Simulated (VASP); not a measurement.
# NbN (NbN strained to the junction's net) (R-3m) in VASP: further runs, part 2 of 2

VASP 6.6.1.

### Step 3. Single point, PBE+D3(BJ)

This run uses another cell than the first one, of 10.77 Å³/atom, 1.017 times its volume.

The input, INCAR:

```
PREC = Accurate ; ENCUT = 520
EDIFF = 1E-6 ; ISMEAR = -1
SIGMA = 0.1 ; LREAL = False
LASPH = True ; NELM = 80
ALGO = Normal ; ISIF = 2
LWAVE = False ; LCHARG = True
GGA = PE ; IVDW = 12
LELF = True ; LVHAR = True
NBANDS = 36
```

The input, KPOINTS:

```
regular mesh
0
Gamma
  12 12 4
```

The input, POSCAR:

```
NbN
1.0
    3.1200000000      0.0000000000      0.0000000000
   -1.5600000000      2.7019992598      0.0000000000
    0.0000000000      0.0000000000      7.6649441698
Nb N
3 3
Direct
    0.0000000000      0.0000000000      0.0000000000
    0.6666666667      0.3333333333      0.3333333333
    0.3333333333      0.6666666667      0.6666666667
    0.3333333333      0.6666666667      0.1666666667
    0.0000000000      0.0000000000      0.5000000000
    0.6666666667      0.3333333333      0.8333333333
```

Potentials or basis: VASP PAW PBE potentials, release 64 (Nb_sv, N).

Launch:

```sh
$ cat potpaw_PBE.64/Nb_sv/POTCAR potpaw_PBE.64/N/POTCAR > POTCAR
$ mpirun -np 1 vasp_std > vasp.out
```

OUTCAR:

```text
PREC = Accurate
   ENCUT = 520
   EDIFF = 1E-6
   ISMEAR = -1
   LREAL = False
   LASPH = True
   NELM = 80
   ISIF = 2
   GGA = PE
   IVDW = 12
 IVDW          = 12

 ion  position               nearest neighbor table
   1  0.000  0.000  0.000-   4 2.21   6 2.21   4 2.21   6 2.21   6 2.21   4 2.21
   2  0.667  0.333  0.333-   4 2.21   4 2.21   4 2.21   5 2.21   5 2.21   5 2.21
   3  0.333  0.667  0.667-   6 2.21   6 2.21   6 2.21   5 2.21   5 2.21   5 2.21
   4  0.333  0.667  0.167-   2 2.21   2 2.21   2 2.21   1 2.21   1 2.21   1 2.21
   5  0.000  0.000  0.500-   2 2.21   3 2.21   3 2.21   2 2.21   2 2.21   3 2.21
   6  0.667  0.333  0.833-   3 2.21   3 2.21   3 2.21   1 2.21   1 2.21   1 2.21

  LATTYP: Found a hexagonal cell.
 ALAT       =     3.1200000000
 C/A-ratio  =     2.4567128749

  Lattice vectors:

 A1 = (   3.1200000000,   0.0000000000,   0.0000000000)
 A2 = (  -1.5600000000,   2.7019992598,   0.0000000000)
 A3 = (   0.0000000000,   0.0000000000,   7.6649441698)

Analysis of symmetry for initial positions (statically):
=====================================================================
 Subroutine PRICEL returns following result:

  LATTYP: Found a trigonal (rhomboedric) cell.
 ALAT       =     3.1261365776
 COS(alpha) =     0.5019610643

  Lattice vectors:

 A1 = (   0.0000000002,  -1.8013328400,   2.5549813897)
 A2 = (   1.5599999997,   0.9006664201,   2.5549813904)
 A3 = (  -1.5599999998,   0.9006664198,   2.5549813897)

   3 primitive cells build up your supercell.

 Routine SETGRP: Setting up the symmetry group for a
 hexagonal supercell.

 Subroutine GETGRP returns: Found 12 space group operations
 (whereof 12 operations were pure point group operations)
 out of a pool of 24 trial point group operations.

The static configuration has the point symmetry D_3d.

Analysis of symmetry for dynamics (positions and initial velocities):
=====================================================================
 Subroutine PRICEL returns following result:

  LATTYP: Found a trigonal (rhomboedric) cell.
 ALAT       =     3.1261365776
 COS(alpha) =     0.5019610643

  Lattice vectors:

 A1 = (   0.0000000002,  -1.8013328400,   2.5549813897)
 A2 = (   1.5599999997,   0.9006664201,   2.5549813904)
 A3 = (  -1.5599999998,   0.9006664198,   2.5549813897)

   3 primitive cells build up your supercell.

 Routine SETGRP: Setting up the symmetry group for a
 hexagonal supercell.

 Subroutine GETGRP returns: Found 12 space group operations
 (whereof 12 operations were pure point group operations)
 out of a pool of 24 trial point group operations.

The dynamic configuration has the point symmetry D_3d.

 Subroutine INISYM returns: Found 12 space group operations
 (whereof 12 operations are pure point group operations),
 and found     3 'primitive' translations

----------------------------------------------------------------------------------------

                                     Primitive cell

  volume of cell :      21.5391

[... 38 lines left out ...]
 Subroutine IBZKPT returns following result:
 ===========================================

 Found     69 irreducible k-points:

 Following reciprocal coordinates:
            Coordinates               Weight
  0.000000  0.000000  0.000000      1.000000
  0.083333 -0.000000  0.000000      6.000000
  0.166667 -0.000000  0.000000      6.000000
  0.250000 -0.000000  0.000000      6.000000
  0.333333 -0.000000  0.000000      6.000000
  0.416667 -0.000000  0.000000      6.000000
[... 16 lines left out ...]
  0.166667 -0.000000  0.250000      6.000000
  0.000000  0.166667  0.250000      6.000000
 [... further k-points ...]
   k-points           NKPTS =     69   k-points in BZ     NKDIM =     69   number of bands    NBANDS=     36
   number of dos      NEDOS =    301   number of ions     NIONS =      6
   total plane-waves  NPLWV =  34560
   dimension x,y,z NGX =    24 NGY =   24 NGZ =   60
   dimension x,y,z NGXF=    48 NGYF=   48 NGZF=  120
   ions per type =               3   3
   NGX,Y,Z   is equivalent  to a cutoff of  12.79, 12.79, 13.01 a.u.
   NGXF,Y,Z  is equivalent  to a cutoff of  25.58, 25.58, 26.03 a.u.
 SYSTEM =  unknown system
   PREC   = accura    normal or accurate (medium, high low for compatibility)
   ISTART =      0    job   : 0-new  1-cont  2-samecut
   ICHARG =      2    charge: 1-file 2-atom 10-const
   ISPIN  =      1    spin polarized calculation?
   LNONCOLLINEAR =      F non collinear calculations
   LSORBIT =      F    spin-orbit coupling
   LASPH  =      T    aspherical Exc in radial PAW
   ENCUT  =  520.0 eV  38.22 Ry    6.18 a.u.   5.80  5.80 14.25*2*pi/ulx,y,z
   NELM   =     80;   NELMIN=  2; NELMDL= -5     # of ELM steps
   EDIFF  = 0.1E-05   stopping-criterion for ELM
   LREAL  =      F    real-space projection
   EDIFFG = 0.1E-04   stopping-criterion for IOM
   NSW    =      0    number of steps for IOM
   IBRION =     -1    ionic relax: 0-MD 1-quasi-New 2-CG
   NFREE  =      0    steps in history (QN), initial steepest desc. (CG)
   ISIF   =      2    stress and relaxation
   ISYM   =      2    0-nonsym 1-usesym 2-fastsym
   POTIM  = 0.5000    time-step for ionic-motion
   TEBEG  =    0.0;   TEEND  =   0.0 temperature during run
   PSTRESS=    0.0 pullay stress
   NELECT =      54.0000    total number of electrons
   NUPDOWN=      -1.0000    fix difference up-down
   EMIN   =  10.00;   EMAX   =-10.00  energy-range for DOS
   EFERMI =   0.00;   METHOD = LEGACY
   ISMEAR =    -1;   SIGMA  =   0.10  broadening in eV -4-tet -1-fermi 0-gaus
   EFERMI_NEDOS =   21; number of points for ismear=-14 and -15
   IALGO  =     38    algorithm
   IMIX   =      4    mixing-type and parameters
     AMIX     =   0.40;   BMIX     =  1.00
     AMIX_MAG =   1.60;   BMIX_MAG =  1.00
  volume/ion in A,a.u.               =      10.77        72.68
  Fermi-wavevector in a.u.,A,eV,Ry     =   1.542019  2.913994 32.352254  2.377824
  Thomas-Fermi vector in A             =   2.647883
   LORBIT       =      0    0 simple, 1 ext, 2 COOP (PROOUT), +10 PAW based schemes
   GGA     = PE    functional components
   LHFCALC =     F    Hartree Fock is set to
   AEXX    =    0.0000 exact exchange contribution
   IVDW    =    12    specifies the selected vdW correction
   LEPSILON=     F    determine dielectric tensor
   LRPA    =     F    only Hartree local field effects (RPA)
 non-spin polarized calculation
  energy-cutoff  :      520.00
  volume of cell :       64.62
 maximum number of plane-waves:      1768
   NGX = 11   NGY = 11   NGZ = 29

 number of electron      53.9999996 magnetization

 Free energy of the ion-electron system (eV)
  ---------------------------------------------------
  ext. energy  EPLUGINS =         0.00000000
  ---------------------------------------------------
  free energy    TOTEN  =       -61.65513992 eV

  energy without entropy =      -61.55848990  energy(sigma->0) =      -61.60681491

 E-fermi :  13.7275     XC(G=0): -13.2907

 val. band max:       13.7200734804   @ k =   0.4167   0.0833   0.0000
 cond. band min:      13.7335663689   @ k =   0.0833  -0.0000   0.0000
 fundamental gap:      0.0134928885
 Fermi energy:        13.7274664062

 k-point     1 :       0.0000    0.0000    0.0000
  band No.  band energies     occupation
      1     -42.6751      2.00000
      2     -42.5816      2.00000
      3     -42.5816      2.00000
      4     -19.1076      2.00000
      5     -19.1076      2.00000
      6     -18.4047      2.00000
[... 925 lines left out ...]
     35      15.7501      0.00000
     36      15.7811      0.00000

 [... further k-points ...]

------------------------ aborting loop because EDIFF is reached ----------------------------------------

 Edisp (eV)   -3.00509

 E8    (eV) :    -1.3061

  FORCE on cell =-STRESS in cart. coord.  units (eV):
  Direction    XX          YY          ZZ          XY          YZ          ZX
  --------------------------------------------------------------------------------------
  -------------------------------------------------------------------------------------
  Total      -2.75575    -2.75575    -3.17530    -0.00000     0.00000    -0.00000
  in kB     -68.32850   -68.32850   -78.73109    -0.00000     0.00000    -0.00000
  external pressure =      -71.80 kB  Pullay stress =        0.00 kB

 VOLUME and BASIS-vectors are now :
 -----------------------------------------------------------------------------
  energy-cutoff  :      520.00
  volume of cell :       64.62
      direct lattice vectors                 reciprocal lattice vectors
     3.120000000  0.000000000  0.000000000     0.320512821  0.185048163  0.000000000
    -1.560000000  2.701999260  0.000000000     0.000000000  0.370096326  0.000000000
     0.000000000  0.000000000  7.664944170     0.000000000  0.000000000  0.130464094

 POSITION                                       TOTAL-FORCE (eV/Angst)
 -----------------------------------------------------------------------------------
      0.00000      0.00000      0.00000        -0.000000     -0.000000     -0.000000
      1.56000      0.90067      2.55498         0.000000     -0.000000     -0.000000
     -0.00000      1.80133      5.10996        -0.000000      0.000000      0.000000
     -0.00000      1.80133      1.27749         0.000000     -0.000000     -0.000000
      0.00000      0.00000      3.83247         0.000000     -0.000000     -0.000000
      1.56000      0.90067      6.38745         0.000000     -0.000000     -0.000000
 -----------------------------------------------------------------------------------
    total drift:                                0.000000      0.000000     -0.000000

  FREE ENERGIE OF THE ION-ELECTRON SYSTEM (eV)
  ---------------------------------------------------
  free  energy   TOTEN  =       -64.6602263083 eV

  energy  without entropy=      -64.5635762835  energy(sigma->0) =      -64.61190130
```

It took 1.8 min on 1 thread of Intel Xeon 6975P-C, shared host; peak memory 0.27 GiB.

Results:

```
Free energy                : -64.6602 eV
Pressure                   : -7.2 GPa
Band gap on the k mesh     : zero (band 27 reaches 15.17 eV, above the bottom of band 28 at 12.54 eV)
Dispersion energy per atom : -0.501 eV
```

Levels at points of the mesh, in eV from the Fermi level:
```csv
k point,band 23,band 24,band 25,band 26,band 27,band 28,band 29,band 30,band 31,band 32
"(0.00, 0.00, 0.00)",-3.27,-3.27,-1.98,-1.94,-1.94,-0.12,-0.12,0.32,0.32,0.40
"(0.50, 0.00, 0.00)",-4.93,-3.96,-3.94,-0.47,-0.47,1.58,1.74,1.74,2.01,2.01
"(0.00, 0.00, 0.50)",-4.82,-4.82,-1.18,-1.18,-1.18,-1.18,-1.07,-1.07,1.44,1.45
"(0.50, 0.00, 0.50)",-4.95,-4.95,-2.84,-2.84,1.44,1.48,1.96,2.33,2.33,2.45
```

Caveat: pairwise dispersion overbinds metals, which lowers pressure and volume.
